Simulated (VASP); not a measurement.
A convergence study with VASP on GaN (wurtzite): one setting is varied, all else stays as given below, so the limit is that of these other settings. Each run relaxes cell and ions; the cell shown is the tightest run's result. The basis is that of the starting cell, so low cut-offs carry a Pulay error, which here makes the relaxed cell too small.

```yaml
crystal:
  lattice:
    - [1.60959, -2.78789, 0.00000]
    - [1.60959, 2.78789, 0.00000]
    - [0.00000, 0.00000, 5.24414]
  atoms:
    - { symbol: Ga, position: [0.66667, 0.33333, 0.50013] }
    - { symbol: Ga, position: [0.33333, 0.66667, 0.00013] }
    - { symbol: N, position: [0.66667, 0.33333, 0.87687] }
    - { symbol: N, position: [0.33333, 0.66667, 0.37687] }
```

Level of theory: PBE GGA, VASP's PBE PAW potentials (set 64) (plane waves; VASP). The tightest run used: 800 eV cut-off, 7×7×4 Γ-centred mesh, Gaussian smearing of 0.050 eV, potentials Ga_d N.

The reference is ENCUT = 800, which took about 3 core-minutes. Times come from single runs on busy shared machines, so they are rough: good to a factor of about 2.

Question: Of the settings ENCUT = 250; ENCUT = 300; ENCUT = 350; ENCUT = 400; ENCUT = 450; ENCUT = 500; ENCUT = 550; ENCUT = 600; ENCUT = 650; ENCUT = 700; ENCUT = 750; ENCUT = 800, which is the lowest that keeps the difference from the reference in relaxed volume (Å³/atom) within 0.05 from there on, and what does it cost?

Answer: ENCUT = 500; its cost over the reference is about 1/3.
| setting | size of the difference in relaxed volume, without sign (Å³/atom) | cost over the reference |
|---|---|---|
| ENCUT = 250 | 1.582 | about 1/4 |
| ENCUT = 300 | 0.915 | about 1/3 |
| ENCUT = 350 | 0.519 | about 1/3 |
| ENCUT = 400 | 0.240 | about 1/5 |
| ENCUT = 450 | 0.068 | about 1/3 |
| ENCUT = 500 | 0.007 | about 1/3 |
| ENCUT = 550 | 0.000 | within a factor of 2 |
| ENCUT = 600 | 0.008 | within a factor of 2 |
| ENCUT = 650 | 0.011 | within a factor of 2 |
| ENCUT = 700 | 0.009 | within a factor of 2 |
| ENCUT = 750 | 0.005 | within a factor of 2 |
| ENCUT = 800 | 0.000 | reference |

Left out are rungs that failed or repeat a setting and relaxations that didn't move; long series are thinned to 24 rows.

The compound is GaN in the wurtzite structure.
